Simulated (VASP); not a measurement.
```yaml
crystal:
  lattice:
    - [0.00000, 2.99978, 2.99978]
    - [2.99978, 0.00000, 2.99978]
    - [2.99978, 2.99978, 0.00000]
  atoms:
    - { symbol: Hg, position: [0.00000, 0.00000, 0.00000] }
    - { symbol: S, position: [0.25000, 0.25000, 0.25000] }
```

These are PBE GGA, VASP's PBE PAW potentials (set 64) (plane waves; VASP) values and carry that method's errors. Numerical set-up: 480 eV cut-off, 10×10×10 Γ-centred mesh, first-order Methfessel-Paxton smearing of 0.10 eV, potentials Hg S.

Stress in GPa, positive for a compressed cell; the cube axes lie along x, y and z, and the ions stay on their sites.

| strain | σxx | σyy | σzz |
|---|---|---|---|
| none | 0.10 | 0.10 | 0.10 |
| εxx = -1.0 %, εyy = -1.0 %, εzz = -1.0 % | 1.68 | 1.68 | 1.68 |
| εxx = +1.0 %, εyy = +1.0 % | -0.98 | -0.98 | -0.81 |
| εxx = +1.0 %, εyy = +1.0 %, εzz = +1.0 % | -1.38 | -1.38 | -1.38 |
| εxx = +2.0 %, εyy = +2.0 %, εzz = +2.0 % | -2.56 | -2.56 | -2.56 |
| εyy = +0.5 %, εzz = +0.5 % | -0.40 | -0.48 | -0.48 |

### Question
Fit C11 and C12 to these rows, and predict the stress for εyy = -4.0 %.

### Answer
Least squares on Δσ_i = −C11 ε_i − C12 (ε_j + ε_k) over all components shown gives C11 = 58 GPa and C12 = 41 GPa, and so σxx, σyy, σzz = 1.76, 2.43, 1.76 GPa. The run gave 2.10, 2.63, 2.10 GPa; the difference holds the non-linear terms and numerical noise.

Left out are shears, moved atoms, failed runs and, from the fit, strains over 2.5 %.

The compound is HgS in the zinc blende structure, metacinnabar; cinnabar is the stable form.
